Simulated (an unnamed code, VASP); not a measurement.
# Cross-check of GaN between VASP and the unnamed code, part 2 of 2

One calculation is typed for both programs; each brings its own data sets and cutoff. How far apart do they land?

VASP 6.6.1 and the unnamed code.

So far: The starting structure; VASP: dielectric response, LDA.

### Step 3. The unnamed code: dielectric response, LDA

Level of this step: the unnamed code beside VASP: Kohn-Sham DFT, plane waves, LDA (unnamed code).

The unnamed code runs on its default PAW (the set named soft_2) files.

The same cell, functional (in two slightly different forms) and mesh now go to the unnamed code, which takes its cutoff from its data sets.

File input.yaml:

```yaml
crystal:
  lattice:
    - [3.189, 0.0, 0.0]
    - [-1.5945, 2.761755013, 0.0]
    - [0.0, 0.0, 5.185]
  atoms:
    - { symbol: Ga, position: [0.3333333333, 0.6666666667, 0.0] }
    - { symbol: Ga, position: [0.6666666667, 0.3333333333, 0.5] }
    - { symbol: "N", position: [0.3333333333, 0.6666666667, 0.377] }
    - { symbol: "N", position: [0.6666666667, 0.3333333333, 0.877] }
hamiltonian:
  xc: lda
  pseudopotentials: { kind: paw }
kpoints:
  mp_grid: { grid: [12, 12, 7] }
scf:
  occupations: { method: fixed }
dielectric:
  method: response
```

On the command line:

```sh
$ dft run input.yaml --threads 2 --pin off --max-ram 4608MiB --backend cpu --events-out ev --progress --plain --runs-dir out
```

Numbers of over 12 decimals in the logs are rounded to 6 here.

Output:

```text
Engine: dft, aarch64-unknown-linux-gnu
Pseudopotentials: kind: paw
Pseudopotential: Ga, paw, valence charge 13, recommended cutoff 420 eV (normal), Ga.paw
Pseudopotential: N, paw, valence charge 5, recommended cutoff 420 eV (normal), N.paw
Functional definition: SPW92
  exchange = slater_x
  correlation = pw_c
Crystal: 4 atoms, lattice volume = 45.666 Å³
Basis set: ecut = 420 eV, 917 PW (Γ), exchange–correlation on 48×48×72 points (8 copies of the dense FFT grid, shifted against one another)
Bands: 22, of which v1, the nominal top of the filled ones, is band 18 counted from 1 (17 counted from 0)
Symmetry: 12 space group operations
k-points: 277 of 1008 (irreducible under 2 space group operations, time reversal used)
Non-local potential: Ga, projectors of the file, l = 0: 2, l = 1: 2, l = 2: 3, l = 3: 1
Non-local potential: N, projectors of the file, l = 0: 2, l = 1: 2, l = 2: 1
PAW form: soft (Blöchl's): semilocal exchange-correlation on the pseudo side does not see the compensation charge
PAW frozen core: Ga, regenerated for the run's functional, and the local potential with it (the file was generated under x = pbe(κ = 0.804, μ = 0.219515), c = pbe(β = 0.066725))
PAW frozen core: N, regenerated for the run's functional, and the local potential with it (the file was generated under x = pbe(κ = 0.804, μ = 0.219515), c = pbe(β = 0.066725))
PAW one-centre angular grid: Ga, 590 points (default); XC on 64 Gauss nodes
PAW one-centre angular grid: N, 110 points (default); XC on 64 Gauss nodes
Initial density: superposition of atomic densities (neutral atoms: chi_scale 0, normalization atom), corrected by the library's trained network
Initial wavefunctions: pseudopotential atomic-orbital guess
Functional: x = slater, c = lda
SCF iter   1: F=—  HF=-8164.184338 eV  |F-HF|=—  |Δ(HF+E_count)|=         —  Δρ=1.36e-2  dr2=8.13e-2  ethr=1.77e-3  ⟨swp⟩=4.3  Hψ=21368  notcnv=0  defer=203
preconditioner: auto → Resta (q_TF=auto, 2.622 Å⁻¹)  ε∞=5.0  [insulator: Δε(μ)=1.815 eV  Ē_g=16.484 eV  n_scr=22 (ndim 8)  ℏωp=33.0 eV  f_vac=0.010  ε∞_Penn≈5.0]
SCF iter   2: F=—  HF=-8164.161506 eV  |F-HF|=—  |Δ(HF+E_count)|=   2.28e-2  Δρ=3.58e-3  dr2=3.31e-3  ethr=2.26e-4  ⟨swp⟩=2.4  Hψ=11338  notcnv=0  defer=549
SCF iter   3: F=—  HF=-8164.160599 eV  |F-HF|=—  |Δ(HF+E_count)|=   9.08e-4  Δρ=1.63e-3  dr2=5.85e-4  ethr=9.19e-6  ⟨swp⟩=2.0  Hψ=6688  notcnv=0  defer=551
SCF iter   4: F=—  HF=-8164.160400 eV  |F-HF|=—  |Δ(HF+E_count)|=   1.99e-4  Δρ=1.22e-4  dr2=3.80e-6  ethr=1.63e-6  ⟨swp⟩=2.6  Hψ=10116  notcnv=0  defer=548
SCF iter   5: F=—  HF=-8164.160401 eV  |F-HF|=—  |Δ(HF+E_count)|=   1.35e-6  Δρ=3.49e-5  dr2=3.80e-7  ethr=1.05e-8  ⟨swp⟩=2.0  Hψ=9431  notcnv=0
SCF iter   6: F=—  HF=-8164.160401 eV  |F-HF|=—  |Δ(HF+E_count)|=   2.93e-7  Δρ=1.22e-5  dr2=6.43e-8  ethr=1.06e-9  ⟨swp⟩=2.0  Hψ=11080  notcnv=0
SCF iter   7: F=—  HF=-8164.160401 eV  |F-HF|=—  |Δ(HF+E_count)|=   2.19e-8  Δρ=4.53e-6  dr2=1.03e-8  ethr=1.79e-10  ⟨swp⟩=2.3  Hψ=11257  notcnv=0
SCF iter   8: F=—  HF=-8164.160401 eV  |F-HF|=—  |Δ(HF+E_count)|=  2.50e-10  Δρ=8.62e-7  dr2=3.13e-10  ethr=2.85e-11  ⟨swp⟩=2.2  Hψ=10812  notcnv=0
SCF iter   9: F=-8164.160401 eV  HF=-8164.160401 eV  |F-HF|=9.09e-13  |Δ(HF+E_count)|=  9.73e-11  Δρ=1.03e-7  dr2=5.13e-12  ethr=1.00e-12  ⟨swp⟩=4.0  Hψ=19647  notcnv=0
SCF 1 converged in 9 iterations: F = -8164.160401 eV  dr2 = 5.13e-12
  greatest PAW one-centre occupation: 0.996 electrons in one spin orbital (limit 2), on the Ga atom at site 0 (counted from 0), in its partial waves of l = 2
NSCF: frozen V_eff on 4 k-points
DFPT response loops at Γ: preconditioner auto → Resta (q_TF=auto, 2.622 Å⁻¹)  ε∞=5.6 (no band partly filled); β = 1.00, the filter's whole step (`scf.mixing.beta` (0.50) is not read by the response loops at its default; to damp them type it under 1.00, their step now; it binds the ground state too); Broyden in place of MSR1
── the response to a field inside a basis, on 12×12×8 k-points: an SCF that follows is theirs, and a resumed run solves both again ──
Bands: 19, of which v1, the nominal top of the filled ones, is band 18 counted from 1 (17 counted from 0)
k-points: 168 of 1152 (irreducible under 4 space group operations, time reversal used)
Initial density: handed on by an earlier stage of this run
Initial wavefunctions: pseudopotential atomic-orbital guess (no wavefunctions were taken with the density)
Eigensolver: Dense (168 Hₖ)
SCF iter   1: F=—  HF=-8164.161035 eV  |F-HF|=—  |Δ(HF+E_count)|=         —  Δρ=5.37e-4  dr2=2.60e-5  ethr=1.00e-1
preconditioner: auto → Resta (q_TF=auto, 2.622 Å⁻¹)  ε∞=5.9  [insulator: Δε(μ)=2.231 eV  Ē_g=14.821 eV  n_scr=22 (ndim 8)  ℏωp=33.0 eV  f_vac=0.008  ε∞_Penn≈5.9]
SCF iter   2: F=—  HF=-8164.161035 eV  |F-HF|=—  |Δ(HF+E_count)|=   1.69e-7  Δρ=3.12e-4  dr2=1.29e-5  ethr=7.23e-8
SCF iter   3: F=—  HF=-8164.161035 eV  |F-HF|=—  |Δ(HF+E_count)|=   7.61e-8  Δρ=6.30e-5  dr2=4.84e-7  ethr=3.59e-8
SCF iter   4: F=-8164.161034 eV  HF=-8164.161034 eV  |F-HF|=6.87e-9  |Δ(HF+E_count)|=   1.32e-6  Δρ=1.10e-5  dr2=3.92e-8  ethr=1.35e-9
SCF 1 converged in 4 iterations: F = -8164.161034 eV  dr2 = 3.92e-8
  greatest PAW one-centre occupation: 0.995 electrons in one spin orbital (limit 2), on the Ga atom at site 0 (counted from 0), in its partial waves of l = 2
DFPT response loops at Γ: preconditioner auto → Resta (q_TF=auto, 2.622 Å⁻¹)  ε∞=5.2 (no band partly filled); β = 1.00, the filter's whole step (`scf.mixing.beta` (0.50) is not read by the response loops at its default; to damp them type it under 1.00, their step now; it binds the ground state too); Broyden in place of MSR1
SCF converged after 9 iterations
Free energy (F): -8164.160401 eV
Harris-Foulkes:  -8164.160401 eV  (|F-HF|=9.09e-13)
Internal energy: -8164.160401 eV  (E = F + TS)
E sigma→0 (E₀):  -8164.160401 eV
Fermi energy:    9.328728 eV
--- Per-component energies (eV) ---
  E_band       = -24.870938
  E_kinetic    = 493.342747
  E_local      = -3910.301129  (includes V_loc(G=0)·N_el)
  E_nonlocal   = 955.173295
  E_hartree    = 1793.655661
  E_xc         = -255.408528
  E_vxc        = -268.077618  (∫ρ·V_xc dr)
  E_paw        = -4070.315012  (= ΣΔE_a)
  E_vpaw       = -882.319692  (= ΣTr[D̂ρ^β])
  E_aug_tail   = 0.000105  (compensation charges beyond the density's cutoff)
  E_ewald      = -3173.924588
  E_core_change = 3.617048  (= ΣΔE_core)
  E_smearing   = -0.000000  (= −TS)
  E_closure    = -0.000000  (closes the sum)
  Σ components = -8164.160401   (vs F -8164.160401, Δ=0.00e0)
--- Band table (eV; the first three rows and the last of 277) ---
  k-point 0: bands = [... 14 lower, 8.2788, 9.2974, 9.3287, 9.3287, 11.2495, 13.4624, 18.3848, 19.0316]
  k-point 1: bands = [... 14 lower, 8.3290, 8.6717, 9.2747, 9.2747, 11.7782, 13.5069, 18.2405, 19.0563]
  k-point 2: bands = [... 14 lower, 8.4685, 8.4685, 9.1227, 9.1227, 12.6324, 13.6033, 17.9013, 18.4681]
  k-point 276: bands = [... 14 lower, 5.6778, 6.1406, 7.3492, 7.9002, 15.0203, 15.1926, 17.1223, 17.2482]
--- Dielectric response (ions clamped): 3 representative field directions + reference, inside a basis on a mesh of 1152 k-points (Σ response iterations 15) ---
  ε∞ (high-frequency dielectric tensor):
        5.797573     0.000000     0.000000
        0.000000     5.797573    -0.000000
       -0.000000     0.000000     5.960114
  Born effective charges Z* (e; rows j = field, columns β = displacement):
    site 0:
         2.60327    0.00000   -0.00000
        -0.00000    2.60327    0.00000
        -0.00000   -0.00000    2.74131
    site 1:
         2.60327    0.00000   -0.00000
        -0.00000    2.60327    0.00000
        -0.00000    0.00000    2.74131
    site 2:
        -2.60327   -0.00000    0.00000
         0.00000   -2.60327   -0.00000
         0.00000   -0.00000   -2.74131
    site 3:
        -2.60327   -0.00000    0.00000
         0.00000   -2.60327    0.00000
         0.00000    0.00000   -2.74131
  Z* charge neutrality: 3.156e-3 e pre-enforcement
  solved inside a basis spanned on kpoints, on 12×12×8 k-points, its susceptibility summed on 20×20×10: ε∞ is read to err by 2.3e-2, Z* by 1.7e-2 e (field_mesh: kpoints solves on kpoints); Z* is corrected for what the basis lacks
```

Wall time 2.7 min (2 threads of Arm Neoverse V2, shared host); peak memory 1.3 GiB; 5.3 min of CPU time.

The column dr2 measures how far the density is from self-consistency, as an energy; F and HF (Harris–Foulkes) agree once it is small.

### Step 4. Comparison

Known differences besides the PAW data sets themselves: the two LDA forms differ slightly; VASP's response is taken on the typed mesh, the unnamed code refines its own for the field response alone; the cutoff is 420 eV in the unnamed code and 520 eV in VASP; the unnamed code makes its cores anew for this functional, VASP keeps those of its LDA data sets. Total energies have different zeros and are not compared.

Compared:

```tsv
quantity	unnamed code	VASP	difference
ε∞ xx	5.80	5.74	+0.94 %
ε∞ yy	5.80	5.74	+0.94 %
ε∞ zz	5.96	5.91	+0.89 %
Born charge of Ga1 (mean of the diagonal) (e)	2.65	2.64	+0.01
Born charge of N3 (mean of the diagonal) (e)	-2.65	-2.64	-0.01
```

### Step 5. What came out

| Quantity | Value |
| --- | --- |
| difference in ε∞ xx (dielectric response, LDA) | 0.94 % |

What this shows: The difference in ε∞ xx is 0.94 % (dielectric response, LDA), within the 5 % picked in this series as the mark of a large difference. Differences of this kind measure data sets and numerical settings, not the functional's error against experiment.

[Lines on the potential files, build, host, timing and source positions are cut from VASP's logs without a mark.]

[Logs are printed without paths, hosts, clocks, repeated set-up lines and the standing remarks that a program may print on its own settings, such as how far it seeks lower states.]

[Hosts, paths, dates, database ids (printed as entryN), source tags and the programs' standing remarks are cut or masked in the printed files.]
